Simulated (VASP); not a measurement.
A convergence study with VASP on ZnS (wurtzite): one setting is varied, all else stays as given below, so the limit is that of these other settings. ε∞ is the independent-particle value.

```xyz
4
Lattice="1.9100 -3.3082 0.0000 1.9100 3.3082 0.0000 0.0000 0.0000 6.2600" Properties=species:S:1:pos:R:3 pbc="T T T"
Zn     1.9100    -1.1027     3.1300
Zn     1.9100     1.1027     0.0000
S      1.9100    -1.1027     5.4775
S      1.9100     1.1027     2.3475
```

Calculation: PBE GGA, VASP's PBE PAW potentials (set 64) (plane waves; VASP). The tightest run used: 550 eV cut-off, 6×6×3 Γ-centred mesh, Gaussian smearing of 0.050 eV, potentials Zn S.

| setting | mean ε∞ | bands |
|---|---|---|
| NBANDS = 19 | 3.25 | 19 |
| NBANDS = 20 | 4.40 | 20 |
| NBANDS = 22 | 5.45 | 22 |

Problem. These are the cheaper rows. Estimate the results at NBANDS = 146, and how far the last row shown lies from them.

Solution. 
```tsv
quantity	tightest run	last row shown is off by
mean ε∞	6.50	-1.06
```

The compound is ZnS in the wurtzite structure, the high-temperature form. The cell was not relaxed at this level.
